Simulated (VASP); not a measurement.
Method: PBE GGA, VASP's PBE PAW potentials (set 64) (plane waves; VASP).

VASP input:

### POSCAR
```
SiC
1
    0.0000000000     2.1769950000     2.1769950000
    2.1769950000     0.0000000000     2.1769950000
    2.1769950000     2.1769950000     0.0000000000
Si C
1 1
Direct
  0.2500000000   0.2500000000   0.2500000000
  0.0000000000   0.0000000000   0.0000000000
```

INCAR:
```
SYSTEM = SiC
PREC = Normal
ENCUT = 500
EDIFF = 1E-8
NELM = 1
ALGO = Exact
LREAL = .FALSE.
LASPH = .TRUE.
ISMEAR = 0
SIGMA = 0.01
GGA = PE
LWAVE = .TRUE.
LCHARG = .FALSE.
NBANDS = 88
LOPTICS = .TRUE.
```

File KPOINTS:
```
Automatic mesh
0
Gamma
5 5 5
0 0 0
```

POTCAR, in this order: Si_GW C_GW_new (PBE.64 set). Program: vasp_std. Read from the step before: WAVECAR.

The run wrote:

### OSZICAR
```
       N       E                     dE             d eps       ncg     rms          rms(c)
DIA:   1    -0.150085528805E+02   -0.15009E+02    0.00000E+00     0   0.000E+00
   1 F= -.15008553E+02 E0= -.15008553E+02  d E =-.443093E-14
 imaginary and real dielectric function
```

OUTCAR:
```


 plasma frequency squared (from intraband transitions) (eV^2)
  --------------------------------------------------------------------------------------
       0.000      -0.000       0.000
      -0.000       0.000      -0.000
       0.000       0.000       0.000

 plasma frequency squared (from interband transitions, int dw w eps(2)(w)) (eV^2)
  --------------------------------------------------------------------------------------
     552.845       0.000       0.000       0.000       0.000      -0.000
       0.000      -0.000     552.845       0.000       0.000      -0.000
       0.000       0.000       0.000       0.000     552.845       0.000
```
(Selected blocks of OUTCAR.)

OUTCAR:
```
 val. band max:        8.6253351597   @ k =   0.0000   0.0000   0.0000

 cond. band min:      10.4288136748   @ k =   0.4000   0.4000   0.0000



 k-point     1 :       0.0000    0.0000    0.0000
  band No.  band energies     occupation
      1      -6.8146      2.00000
      2       8.6253      2.00000
      3       8.6253      2.00000
      4       8.6253      2.00000
      5      14.8890      0.00000
      6      15.9250      0.00000
      7      15.9250      0.00000
      8      15.9250      0.00000
      9      23.1129      0.00000
     10      23.1129      0.00000
     11      25.1145      0.00000
     12      25.8958      0.00000
     13      25.8958      0.00000
     14      25.8958      0.00000
     15      32.1651      0.00000
     16      42.3185      0.00000
     17      42.3185      0.00000
     18      42.3185      0.00000
     19      50.2024      0.00000
     20      50.2024      0.00000
     21      50.2024      0.00000
     22      51.4684      0.00000
     23      51.4684      0.00000
     24      56.0755      0.00000
     25      56.0755      0.00000
     26      56.0755      0.00000
     27      68.2757      0.00000
     28      68.7051      0.00000
     29      68.7051      0.00000
     30      68.7051      0.00000
     31      70.8919      0.00000
     32      70.8919      0.00000
     33      71.3273      0.00000
     34      71.3273      0.00000
     35      71.3273      0.00000
     36      78.0993      0.00000
     37      78.0993      0.00000
     38      78.4209      0.00000
     39      79.3497      0.00000
     40      79.3497      0.00000
     41      79.3497      0.00000
     42      80.7255      0.00000
     43      80.7255      0.00000
     44      80.7255      0.00000
     45      81.8269      0.00000
     46      81.8269      0.00000
     47      81.8269      0.00000
     48      81.9137      0.00000
     49      81.9137      0.00000
     50      81.9137      0.00000
     51      87.5061      0.00000
     52      87.5061      0.00000
...
```

This step starts from the orbitals of the step before and diagonalises the Hamiltonian once, to obtain many empty bands.

The structure comes from a computed database's SiC entry (F-43m); how it stands against other phases isn't given here. The cell was not relaxed at this level. The k-mesh is coarse (spacing up to 0.50 per Å, 2π included), and it misses the point X, where cubic SiC has its conduction band minimum. The minimum printed above is only the lowest one on this mesh, so the gap read from it is too large.
